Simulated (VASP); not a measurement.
Calculation: PBE GGA, VASP's PBE PAW potentials (set 64) (plane waves; VASP).

Input for VASP

### INCAR
```
! general
SYSTEM =Se
PREC   =Accurate
ENCUT  =480
LREAL  =.FALSE.   ! projection in real space or not
LASPH  =.TRUE.   ! aspherical one-centre terms

! electronic loop
EDIFF  =1E-7   ! SCF stop (eV)
NELM   =100
ALGO   =Normal
LMAXMIX=4   ! l cut-off of mixed one-centre charges

! smearing
ISMEAR =0
SIGMA  =0.05

! functional
GGA    =PE   ! PBE

! ions
ISIF   =2   ! forces and stress, cell fixed

! output
LWAVE  =.FALSE.
LCHARG =.FALSE.
```

### POSCAR
```
Se
1
    2.2384950254    -3.8771871008     0.0000000000
    2.2384950254     3.8771871008     0.0000000000
    0.0000000000     0.0000000000     5.0540670273
Se
3
Direct
  0.0257918943   0.1957969595   0.6666670000
  0.7784111461   0.7784111461   0.0000000000
  0.2215888539   0.0000000000   0.3333330000
```

**KPOINTS**
```
Automatic mesh
0
Gamma
6 6 4
0 0 0
```

POTCAR, in this order: Se (PBE.64 set). Program: vasp_std.

The resulting files:

### OSZICAR
```
       N       E                     dE             d eps       ncg     rms          rms(c)
DAV:   1     0.881013447398E+02    0.88101E+02   -0.69653E+03  1976   0.107E+03
DAV:   2    -0.410840259519E+01   -0.92210E+02   -0.88919E+02  2638   0.174E+02
DAV:   3    -0.103975630168E+02   -0.62892E+01   -0.62464E+01  2421   0.531E+01
DAV:   4    -0.104620313529E+02   -0.64468E-01   -0.64377E-01  2306   0.630E+00
DAV:   5    -0.104626509870E+02   -0.61963E-03   -0.61958E-03  2566   0.609E-01    0.724E+00
DAV:   6    -0.103944584779E+02    0.68193E-01   -0.46371E-02  2281   0.155E+00    0.449E+00
DAV:   7    -0.103723854201E+02    0.22073E-01   -0.90941E-02  2241   0.213E+00    0.222E-01
DAV:   8    -0.103715792568E+02    0.80616E-03   -0.10721E-02  2041   0.750E-01    0.119E-01
DAV:   9    -0.103717069815E+02   -0.12772E-03   -0.43036E-04  2596   0.146E-01    0.449E-02
DAV:  10    -0.103717769665E+02   -0.69985E-04   -0.57320E-05  2081   0.589E-02    0.108E-02
DAV:  11    -0.103717828261E+02   -0.58596E-05   -0.83852E-06  2326   0.202E-02    0.461E-03
DAV:  12    -0.103717836650E+02   -0.83882E-06   -0.19749E-06  2156   0.107E-02    0.131E-03
DAV:  13    -0.103717836456E+02    0.19352E-07   -0.15473E-07  1878   0.299E-03
   1 F= -.10371784E+02 E0= -.10371784E+02  d E =-.335952E-17
```

### OUTCAR
```
------------------------ aborting loop because EDIFF is reached ----------------------------------------
  FORCE on cell =-STRESS in cart. coord.  units (eV):
  Direction    XX          YY          ZZ          XY          YZ          ZX
  --------------------------------------------------------------------------------------
  Total        1.2407362      2.2036004      2.5644035      0.2625295      0.9849766     -0.4054187
  in kB       22.6592816     40.2438518     46.8331170      4.7945166     17.9884039     -7.4040695
  external PRESSURE =      36.5787502 kB  Pullay stress =       0.0000000 kB
  volume of cell :       87.73
      direct lattice vectors                 reciprocal lattice vectors
     2.238495025 -3.877187101  0.000000000     0.223364356 -0.128959472  0.000000000
     2.238495025  3.877187101  0.000000000     0.223364356  0.128959472  0.000000000
     0.000000000  0.000000000  5.054067027     0.000000000  0.000000000  0.197860455
 POSITION                                       TOTAL-FORCE (eV/Angst)
 -----------------------------------------------------------------------------------
      0.49603      0.65914      3.36938         0.476311      1.440112      0.415519
      3.48494      0.00000      0.00000        -0.598601     -0.266638      0.206136
      0.49603     -0.85914      1.68469         0.122290     -1.173474     -0.621655
 -----------------------------------------------------------------------------------
    total drift:                                0.000153      0.000154     -0.000012
  FREE ENERGIE OF THE ION-ELECTRON SYSTEM (eV)
  ---------------------------------------------------
  free  energy   TOTEN  =       -10.3717836456 eV

  energy  without entropy=      -10.3717836456  energy(sigma->0) =      -10.37178365
```
(Selected blocks of OUTCAR.)

Without a dispersion term in the relaxation, distances and binding between the weakly bound layers, chains or molecules are unreliable, and so is what depends on them.

The compound is Se in the trig structure. This cell was strained or had an atom moved on purpose.
